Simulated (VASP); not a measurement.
Input of a VASP 6.6.1 run:

INCAR

```
ALGO     = Normal         # electronic algorithm
DIPOL    = 0.5 0.5 0.498
EDIFF    = 1E-7           # SCF threshold, eV
ENCUT    = 520            # plane-wave cutoff, eV
GGA      = PE             # functional
IDIPOL   = 3            
ISIF     = 2              # what is computed and relaxed
ISMEAR   = 0              # smearing method
IVDW     = 12             # dispersion correction
LASPH    = True           # aspherical terms in the spheres
LCHARG   = False          # write CHGCAR
LDIPOL   = True         
LREAL    = False          # projectors in reciprocal space
LWAVE    = False          # write WAVECAR
NBANDS   = 19             # bands
NELM     = 100            # most SCF steps
PREC     = Accurate       # precision mode
SIGMA    = 0.1            # smearing width, eV
```

Contents of KPOINTS:

```
k-points
0
Gamma
  6 6 1
```

The input POSCAR:

```
BPF2
1.0
    3.1190300000      0.0000000000      0.0000000000
   -1.5595150000      2.7011592152      0.0000000000
    0.0000000000      0.0000000000     32.0000000000
B P F
1 1 2
Direct
    0.3333333333      0.6666666667      0.5099479167
    0.6666666667      0.3333333333      0.4900520833
    0.3333333333      0.6666666667      0.5540104167
    0.6666666667      0.3333333333      0.4388020833
```

Potentials or basis: VASP PAW PBE potentials, release 64 (B, P, F).

Launch:

```bash
$ cat potpaw_PBE.64/B/POTCAR potpaw_PBE.64/P/POTCAR potpaw_PBE.64/F/POTCAR > POTCAR
$ mpirun -np 1 vasp_std > vasp.out
```

Task: Predict the dispersion energy per atom.

Result: -0.109 eV.

Task: What does it give for the largest force?

Result: 1.118 eV/Å.

Task: What does it give for the band gap on the k mesh?

Result: 0.57 eV, direct.

Forces on the atoms (eV/Å):
```
B    0.000  0.000  0.431
P    0.000  0.000 -1.118
F    0.000  0.000 -0.318
F    0.000  0.000  1.005
```

Timing: the PBE+D3(BJ) single point behind this (4 atoms in its input) took 27 s (wall time) on one MPI rank of Intel Xeon 6975P-C (Granite Rapids). The host was shared with other jobs.
